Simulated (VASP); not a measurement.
A VASP calculation is set up with these files.

KPOINTS:
```
Automatic mesh
0
Gamma
3 3 3
0 0 0
```

**INCAR**
```
SYSTEM = CoAl
PREC = Accurate
ENCUT = 400
EDIFF = 1E-6
NELM = 100
ALGO = Normal
LREAL = .FALSE.
LASPH = .TRUE.
ISMEAR = 0
SIGMA = 0.001
GGA = PE
LMAXMIX = 4
LWAVE = .FALSE.
LCHARG = .FALSE.
ISIF = 2
```

POSCAR:
```
CoAl
1
    2.9172000000     0.0000000000     0.0000000000
    0.0000000000     2.9172000000     0.0000000000
    0.0000000000     0.0000000000     2.9172000000
Al Co
1 1
Direct
  0.5000000000   0.5000000000   0.5000000000
  0.0000000000   0.0000000000   0.0000000000
```

POTCAR, in this order: Al Co (PBE.64 set). Program: vasp_std.

Output

**standard output**
```
 POSCAR found type information on POSCAR AlCo
 POSCAR found :  2 types and       2 ions
 Reading from existing POTCAR
 Reading from existing POTCAR
 LDA part: xc-table for (Slater+PW92), standard interpolation
 POSCAR, INCAR and KPOINTS ok, starting setup
 WAVECAR not read
 entering main loop
       N       E                     dE             d eps       ncg     rms          rms(c)
DAV:   1     0.272760818035E+02    0.27276E+02   -0.43232E+03    80   0.101E+03
DAV:   2    -0.127719375514E+02   -0.40048E+02   -0.39187E+02    80   0.174E+02
DAV:   3    -0.136567457089E+02   -0.88481E+00   -0.87925E+00    92   0.324E+01
DAV:   4    -0.136789113333E+02   -0.22166E-01   -0.22160E-01   110   0.498E+00
DAV:   5    -0.136792788551E+02   -0.36752E-03   -0.36752E-03    92   0.482E-01    0.119E+01
DAV:   6    -0.169530066393E+02   -0.32737E+01   -0.77497E+01    96   0.124E+02    0.185E+01
DAV:   7    -0.120843758492E+02    0.48686E+01   -0.34405E+01    88   0.805E+01    0.185E+00
DAV:   8    -0.120875212927E+02   -0.31454E-02   -0.30518E-01    80   0.420E+00    0.126E+00
DAV:   9    -0.120736342375E+02    0.13887E-01   -0.52247E-02    96   0.323E+00    0.330E-01
DAV:  10    -0.120730113722E+02    0.62287E-03   -0.26977E-03    86   0.640E-01    0.113E-01
DAV:  11    -0.120730049891E+02    0.63831E-05   -0.93690E-05   112   0.105E-01    0.319E-02
DAV:  12    -0.120729982485E+02    0.67405E-05   -0.36027E-05    88   0.809E-02    0.530E-03
DAV:  13    -0.120729980221E+02    0.22643E-06   -0.41008E-07    40   0.569E-03
   1 F= -.12072998E+02 E0= -.12072998E+02  d E =0.000000E+00
```

**OUTCAR**
```
------------------------ aborting loop because EDIFF is reached ----------------------------------------
  FORCE on cell =-STRESS in cart. coord.  units (eV):
  Direction    XX          YY          ZZ          XY          YZ          ZX
  --------------------------------------------------------------------------------------
  Total       -2.0022950     -2.0022950     -2.0022950      0.0000000      0.0000000     -0.0000000
  in kB     -129.2230612   -129.2230612   -129.2230612      0.0000000      0.0000000     -0.0000000
  external PRESSURE =    -129.2230612 kB  Pullay stress =       0.0000000 kB
  volume of cell :       24.83
      direct lattice vectors                 reciprocal lattice vectors
     2.917200000  0.000000000  0.000000000     0.342794460  0.000000000  0.000000000
     0.000000000  2.917200000  0.000000000     0.000000000  0.342794460  0.000000000
     0.000000000  0.000000000  2.917200000     0.000000000  0.000000000  0.342794460
 POSITION                                       TOTAL-FORCE (eV/Angst)
 -----------------------------------------------------------------------------------
      1.45860      1.45860      1.45860         0.000000      0.000000      0.000000
      0.00000      0.00000      0.00000         0.000000      0.000000      0.000000
 -----------------------------------------------------------------------------------
    total drift:                               -0.000000      0.000000     -0.000000
  FREE ENERGIE OF THE ION-ELECTRON SYSTEM (eV)
  ---------------------------------------------------
  free  energy   TOTEN  =       -12.0729980221 eV

  energy  without entropy=      -12.0729980221  energy(sigma->0) =      -12.07299802
```
(Selected blocks of OUTCAR.)

**Question.** The run ends quietly. Is anything wrong with it?

**Answer.** The cause: a metal was run with a tiny SIGMA on a coarse mesh. The run ends without an error. Against the sound run, the energy per atom (σ→0) falls by 0.069 eV/atom; the pressure falls by 2.04 GPa. To mend it, set ISMEAR = 1, set SIGMA = 0.1, correct KPOINTS.
File KPOINTS:
```
Automatic mesh
0
Gamma
9 9 9
0 0 0
```
The mended run (PBE GGA, plane waves, VASP's PBE PAW potentials (set 64)) converges, and its OSZICAR ends with
```
   1 F= -.11935144E+02 E0= -.11935555E+02  d E =0.123209E-02
```

The compound is CoAl in the CsCl type structure. The cell was not relaxed at this level. The run is not spin-polarised, so no magnetic state was tried.
